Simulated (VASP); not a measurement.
All values below come from modified Becke-Johnson potential (mBJ), VASP's PBE PAW potentials (set 64) (plane waves; VASP).

A VASP calculation is set up with these files.

**KPOINTS**
```
Automatic
0
Gamma
2 2 2
0 0 0
```

INCAR:
```
# general
SYSTEM  = In8As6Sb2
PREC    = Accurate
ENCUT   = 400   # plane-wave cut-off (eV)
LREAL   = Auto
LASPH   = T   # aspherical one-centre terms

# electronic loop
EDIFF   = 1E-6   # SCF stop (eV)
NELM    = 200   # most electronic steps
ALGO    = Normal   # blocked Davidson
LMAXMIX = 4   # l cut-off of mixed one-centre charges
LMIXTAU = T

# smearing
ISMEAR  = 0   # Gaussian
SIGMA   = 0.05   # width (eV)

# functional
METAGGA = MBJ

# ions
ISIF    = 0

# output
LWAVE   = F
LCHARG  = F
```

**POSCAR**
```
In8As6Sb2
8.9116120
  0.0000000000   0.7071067550   0.7071067550
  0.7071067550   0.0000000000   0.7071067550
  0.7071067550   0.7071067550   0.0000000000
In Sb As
8 2 6
Cartesian
  1.4086184809   1.4086184809   1.4086184809
  1.0662551616   1.0662551616   1.4086184809
  1.0662551616   1.4086184809   1.0662551616
  0.7015117259   0.3591484066   0.3591484066
  1.4086184809   1.0662551616   1.0662551616
  0.3591484066   0.7015117259   0.3591484066
  0.3591484066   0.3591484066   0.7015117259
  0.7015117259   0.7015117259   0.7015117259
  0.1767766888   0.1767766888   0.1767766888
  0.8838834438   0.8838834438   0.8838834438
  0.5303300663   0.5303300663   0.1767766888
  0.5303300663   0.1767766888   0.5303300663
  0.8838834438   0.5303300663   0.5303300663
  0.1767766888   0.5303300663   0.5303300663
  0.5303300663   0.8838834438   0.5303300663
  0.5303300663   0.5303300663   0.8838834438
```

POTCAR, in this order: In_d Sb As (PBE.64 set). Program: vasp_std. Read from the step before: WAVECAR.

Output of the run:

### OSZICAR
```
       N       E                     dE             d eps       ncg     rms          rms(c)
DAV:   1     0.356055478762E+04    0.35606E+04   -0.65877E+00   662   0.145E+01    0.358E+00
DAV:   2     0.355964928790E+04   -0.90550E+00   -0.10072E+01   516   0.157E+01    0.789E+00
DAV:   3     0.355902141062E+04   -0.62788E+00   -0.29234E-01   634   0.210E+00    0.945E+00
DAV:   4     0.356039008222E+04    0.13687E+01   -0.10021E-01   622   0.254E+00    0.774E+00
DAV:   5     0.356369744039E+04    0.33074E+01   -0.21765E-01   622   0.363E+00    0.375E+00
DAV:   6     0.356392045679E+04    0.22302E+00   -0.62978E-02   580   0.152E+00    0.345E+00
DAV:   7     0.356509379344E+04    0.11733E+01   -0.71467E-02   528   0.736E-01    0.183E+00
DAV:   8     0.356524003361E+04    0.14624E+00   -0.27386E-02   544   0.483E-01    0.135E+00
DAV:   9     0.356556601178E+04    0.32598E+00   -0.12574E-02   588   0.522E-01    0.346E-01
DAV:  10     0.356550677474E+04   -0.59237E-01   -0.12176E-02   536   0.322E-01    0.182E-01
DAV:  11     0.356556242792E+04    0.55653E-01   -0.13091E-03   620   0.135E-01    0.144E-01
DAV:  12     0.356553943359E+04   -0.22994E-01   -0.39663E-04   534   0.644E-02    0.892E-02
DAV:  13     0.356553997197E+04    0.53838E-03   -0.41750E-05   594   0.172E-02    0.129E-01
DAV:  14     0.356551509333E+04   -0.24879E-01   -0.34681E-05   486   0.195E-02    0.132E-01
DAV:  15     0.356549395297E+04   -0.21140E-01   -0.38064E-05   508   0.176E-02    0.129E-01
DAV:  16     0.356550087746E+04    0.69245E-02   -0.98247E-06   422   0.166E-02    0.134E-01
DAV:  17     0.356549744564E+04   -0.34318E-02   -0.36715E-06   436   0.845E-03    0.136E-01
DAV:  18     0.356549708926E+04   -0.35638E-03   -0.34660E-06   398   0.752E-03    0.144E-01
DAV:  19     0.356549966856E+04    0.25793E-02   -0.59160E-07   294   0.453E-03    0.149E-01
DAV:  20     0.356550003420E+04    0.36564E-03   -0.25984E-07   282   0.199E-03    0.149E-01
DAV:  21     0.356549966881E+04   -0.36539E-03   -0.64740E-08   276   0.168E-03    0.149E-01
DAV:  22     0.356549953483E+04   -0.13398E-03   -0.22217E-08   276   0.822E-04    0.147E-01
DAV:  23     0.356549908268E+04   -0.45215E-03   -0.28268E-07   276   0.483E-03    0.136E-01
DAV:  24     0.356549875164E+04   -0.33104E-03   -0.45049E-07   276   0.521E-03    0.113E-01
DAV:  25     0.356549843483E+04   -0.31681E-03   -0.12342E-06   336   0.450E-03    0.832E-02
DAV:  26     0.356549764175E+04   -0.79307E-03   -0.20527E-06   344   0.626E-03    0.412E-02
DAV:  27     0.356549914128E+04    0.14995E-02   -0.93767E-07   312   0.325E-03    0.212E-02
DAV:  28     0.356549851796E+04   -0.62332E-03   -0.66694E-07   312   0.541E-03    0.755E-03
DAV:  29     0.356549994800E+04    0.14300E-02   -0.43544E-07   276   0.417E-03    0.402E-03
DAV:  30     0.356549941863E+04   -0.52937E-03   -0.18516E-07   276   0.303E-03    0.210E-03
DAV:  31     0.356549855796E+04   -0.86067E-03   -0.11516E-07   276   0.134E-03    0.125E-03
DAV:  32     0.356549847348E+04   -0.84483E-04   -0.74108E-08   276   0.140E-03    0.151E-03
DAV:  33     0.356549872821E+04    0.25473E-03   -0.49371E-08   276   0.101E-03    0.322E-03
DAV:  34     0.356549834005E+04   -0.38816E-03   -0.41449E-08   276   0.125E-03    0.286E-03
DAV:  35     0.356549812068E+04   -0.21938E-03   -0.36757E-08   276   0.681E-04    0.582E-04
DAV:  36     0.356549790467E+04   -0.21601E-03   -0.26793E-08   276   0.776E-04    0.393E-04
DAV:  37     0.356549808319E+04    0.17852E-03   -0.16759E-08   276   0.624E-04    0.653E-04
DAV:  38     0.356549806179E+04   -0.21407E-04   -0.12484E-08   276   0.491E-04    0.545E-04
DAV:  39     0.356549805052E+04   -0.11268E-04   -0.88969E-09   276   0.452E-04    0.201E-04
DAV:  40     0.356549804632E+04   -0.41995E-05   -0.64356E-09   276   0.327E-04    0.240E-04
DAV:  41     0.356549805808E+04    0.11758E-04   -0.46283E-09   276   0.271E-04    0.101E-04
DAV:  42     0.356549804708E+04   -0.11003E-04   -0.35162E-09   276   0.217E-04    0.116E-04
DAV:  43     0.356549803890E+04   -0.81749E-05   -0.28800E-09   276   0.194E-04    0.376E-04
DAV:  44     0.356549803918E+04    0.28186E-06   -0.21210E-09   276   0.165E-04
   1 F= 0.35654980E+04 E0= 0.35654984E+04  d E =-.765463E-03
```

File OUTCAR:
```
------------------------ aborting loop because EDIFF is reached ----------------------------------------
  volume of cell :      500.44
      direct lattice vectors                 reciprocal lattice vectors
     0.000000000  6.301461043  6.301461043    -0.079346678  0.079346678  0.079346678
     6.301461043  0.000000000  6.301461043     0.079346678 -0.079346678  0.079346678
     6.301461043  6.301461043  0.000000000     0.079346678  0.079346678 -0.079346678
 POSITION                                       TOTAL-FORCE (eV/Angst)
 -----------------------------------------------------------------------------------
     12.55306     12.55306     12.55306         0.302415      0.302415      0.302415
      9.50205      9.50205     12.55306        -0.302415     -0.302415      0.302415
      9.50205     12.55306      9.50205        -0.302415      0.302415     -0.302415
      6.25160      3.20059      3.20059         0.302415     -0.302415     -0.302415
     12.55306      9.50205      9.50205         0.302415     -0.302415     -0.302415
      3.20059      6.25160      3.20059        -0.302415      0.302415     -0.302415
      3.20059      3.20059      6.25160        -0.302415     -0.302415      0.302415
      6.25160      6.25160      6.25160         0.302415      0.302415      0.302415
      1.57537      1.57537      1.57537         0.000000      0.000000      0.000000
      7.87683      7.87683      7.87683         0.000000      0.000000      0.000000
      4.72610      4.72610      1.57537         0.000000      0.000000      0.000000
      4.72610      1.57537      4.72610         0.000000      0.000000      0.000000
      7.87683      4.72610      4.72610         0.000000      0.000000      0.000000
      1.57537      4.72610      4.72610         0.000000      0.000000      0.000000
      4.72610      7.87683      4.72610         0.000000      0.000000      0.000000
      4.72610      4.72610      7.87683         0.000000      0.000000      0.000000
 -----------------------------------------------------------------------------------
    total drift:                                0.001182      0.001182      0.001183
  FREE ENERGIE OF THE ION-ELECTRON SYSTEM (eV)
  ---------------------------------------------------
  free  energy   TOTEN  =      3565.4980391821 eV

  energy  without entropy=     3565.4988046453  energy(sigma->0) =     3565.49842191

     CMBJ =    1.0000

     CMBJA=   -0.0120

     CMBJB=    1.0230

     CMBJE=    0.5000

    CMBJ =    1.2279
```
(Selected blocks of OUTCAR.)

**OUTCAR**
```
 val. band max:        4.0920082669   @ k =   0.0000   0.0000   0.0000

 cond. band min:       4.2576372894   @ k =   0.0000   0.0000   0.0000


 Fermi energy:         4.1819393139

 k-point     1 :       0.0000    0.0000    0.0000
  band No.  band energies     occupation
      1     -10.8445      2.00000
      2     -10.8445      2.00000
      3     -10.8417      2.00000
      4     -10.8102      2.00000
      5     -10.8102      2.00000
      6     -10.8101      2.00000
      7     -10.7967      2.00000
      8     -10.7528      2.00000
      9     -10.7528      2.00000
     10     -10.7524      2.00000
     11     -10.7408      2.00000
     12     -10.7408      2.00000
     13     -10.7405      2.00000
     14     -10.7288      2.00000
     15     -10.7288      2.00000
     16     -10.7164      2.00000
     17     -10.7163      2.00000
     18     -10.7163      2.00000
     19     -10.7108      2.00000
     20     -10.7108      2.00000
     21     -10.7106      2.00000
     22     -10.6933      2.00000
     23     -10.6931      2.00000
     24     -10.6931      2.00000
     25     -10.6535      2.00000
     26     -10.6535      2.00000
     27     -10.6535      2.00000
     28     -10.6360      2.00000
     29     -10.6359      2.00000
     30     -10.6359      2.00000
     31     -10.6357      2.00000
     32     -10.6357      2.00000
     33     -10.6326      2.00000
     34     -10.6326      2.00000
     35     -10.6326      2.00000
     36     -10.6279      2.00000
     37     -10.6279      2.00000
     38     -10.6214      2.00000
     39     -10.6214      2.00000
     40     -10.6214      2.00000
     41      -6.9182      2.00000
     42      -5.9435      2.00000
     43      -5.9435      2.00000
     44      -5.9435      2.00000
     45      -5.5183      2.00000
     46      -5.5183      2.00000
     47      -4.6748      2.00000
     48      -4.3273      2.00000
     49      -1.1603      2.00000
     50      -1.1603      2.00000
     51      -1.1603      2.00000
...
```

mBJ is a potential without an energy functional, so only the levels count. Unless said otherwise, spin-orbit coupling is left out, though it shifts the bands of the heavy elements here.

The cell's shape comes from a PBE relaxation.
